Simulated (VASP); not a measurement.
Here is the system:

```
Hf3ZrC4
1.0
    0.00000     2.30954     2.30954
    2.30954     0.00000     2.30954
    9.24372     9.24372    -0.00556
Zr C Hf
1 4 3
Direct
  0.00000   0.00000   0.00000
  0.49655   0.49655   0.12759
  0.49906   0.49906   0.37570
  0.50094   0.50094   0.62430
  0.50345   0.50345   0.87241
  0.99822   0.99822   0.25133
  0.00000   0.00000   0.50000
  0.00178   0.00178   0.74867
```

All values below come from PBEsol GGA, VASP's PBE PAW potentials (set 64) (plane waves; VASP). Settings: 520 eV cut-off, 13×13×4 Γ-centred mesh, tetrahedra with Blöchl corrections, potentials Zr_sv C Hf_pv.

Unless said otherwise, spin-orbit coupling is left out, though it shifts the bands of the heavy elements here.

**Question.** Tabulate the total density of states (states/eV per cell) against energy (eV; zero at the valence-band maximum or, without a gap, the Fermi level).

**Answer.** 
```
E (eV) | DOS (states/eV)
    -9.92 | ####### 4.14
    -9.37 | ########## 5.81
    -8.83 | ### 1.50
    -8.29 |  0.00
    -7.74 |  0.00
    -7.09 |  0.00
    -6.54 |  0.00
    -6.00 |  0.19
    -5.46 | ## 1.04
    -4.91 | ##### 2.69
    -4.37 | ##### 2.96
    -3.82 | ###### 3.61
    -3.17 | ##### 2.66
    -2.63 | ############################## 17.5
    -2.08 | ############# 7.49
    -1.54 | ###### 3.76
    -0.99 | #### 2.28
    -0.45 | ## 1.36
     0.10 | ## 1.16
     0.64 | ## 1.40
     1.18 | ### 1.81
     1.84 | #### 2.22
     2.38 | #### 2.57
     2.92 | ##### 2.91
     3.47 | #### 2.40
```
Within 2 eV below the Fermi level the largest weight inside VASP's projection spheres is C p, then Hf d.

The structure was generated: Hf3ZrC4 was put into an ordered model structure (R-3m), which need not be its known phase. It was relaxed first.
